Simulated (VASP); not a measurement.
# Settings for BCNHCl: ionisation energy of a molecule

BCNHCl, molecule in box, 5 atoms in the cell. PBE0; PAW potentials N, C, B, Cl, H (PBE set). VASP 6.6.1.

Wanted: vertical ionisation energy within 0.03 eV.

Starting geometry: molecule relaxed first with PBE.

POSCAR of the starting run:
```
BHCNCl
1.0
   12.9600000000      0.0000000000      0.0000000000
    0.0000000000     12.9600000000      0.0000000000
    0.0000000000      0.0000000000     12.9600000000
N C B Cl H
1 1 1 1 1
Direct
    0.6027323525      0.3857988048      0.5929446933
    0.5603286021      0.4466988795      0.5416970381
    0.5071093301      0.5285664025      0.4755363850
    0.3972676475      0.4959525931      0.4070553067
    0.5404495626      0.6142011952      0.4707486450
```

## Vacuum between images (Å)

| Vacuum between images (Å) | Vertical ionisation energy (eV) |
|---|---|
| 4 | 12.090 |
| 6 | 12.084 |
| 8 | 12.083 |
| 10 | 12.083 |
| 13 (reference) | 12.083 |
| 16 | ran out of time |

Chosen: 4, the loosest value from which every tighter one stays within half of the tolerance (runs without a result left aside).

## All choices together

| Input | Vertical ionisation energy (eV) |
|---|---|
| no correction for the charge (naive) | 10.361 |
| chosen settings | 12.090 |
| reference settings throughout | 12.083 |

The chosen settings stay within the tolerance of the reference run, but the reference itself isn't shown to be converged in: Cutoff ENCUT (eV), SCF threshold EDIFF (eV).

## The input

INCAR.step1:
```
  PREC = Accurate
  ENCUT = 525
  EDIFF = 1E-6
  ISMEAR = 0
  SIGMA = 0.01
  LREAL = F
  LASPH = T
  ALGO = All
  NELM = 120
  LWAVE = F
  LCHARG = F
  GGA = PE
  LHFCALC = T
  AEXX = 0.25
  ISYM = 0
  PRECFOCK = Fast
  ISEARCH = 1
  HFRCUT = -1
  IDIPOL = 4
  DIPOL = 0.5 0.5 0.5
  LDIPOL = T
```

INCAR.step2, as INCAR.step1 but for:
```
- NELM = 120
+ NELM = 200
+ ISPIN = 2
+ MAGMOM = 0.20 0.20 0.20 0.20 0.20
+ NUPDOWN = 1
+ NELECT = 19.0
```

KPOINTS:
```
Automatic mesh
0
Gamma
  1 1 1
  0 0 0
```

POSCAR:
```
BHCNCl
1.0
    6.9600000000      0.0000000000      0.0000000000
    0.0000000000      6.9600000000      0.0000000000
    0.0000000000      0.0000000000      6.9600000000
N C B Cl H
1 1 1 1 1
Direct
    0.6912947253      0.2873494985      0.6730694288
    0.6123360178      0.4007496378      0.5776427607
    0.5132380630      0.5531926116      0.4544470617
    0.3087052747      0.4924634493      0.3269305712
    0.5753198751      0.7126505015      0.4455319596
```

Commands (each step's output is kept before the next begins):
```
cat potpaw_PBE.64/N/POTCAR potpaw_PBE.64/C/POTCAR potpaw_PBE.64/B/POTCAR potpaw_PBE.64/Cl/POTCAR potpaw_PBE.64/H/POTCAR > POTCAR
cp INCAR.step1 INCAR
mpirun -np 4 vasp_gam > vasp.out
rm WAVECAR CHG
cp INCAR.step2 INCAR
mpirun -np 4 vasp_gam > vasp.out
```

The chosen input took VASP 6.6.1 116 s on 4 cores (AMD EPYC 7R43 (Zen 3)), a shared host.

## An input that fails: EPSILON of water typed for a molecule in vacuum

It runs to its end, but against the unchanged starting input it is off by 1.551 eV in the vertical ionisation energy.

Changes against the starting input:
```
(all steps)
+ EPSILON = 78.4
```
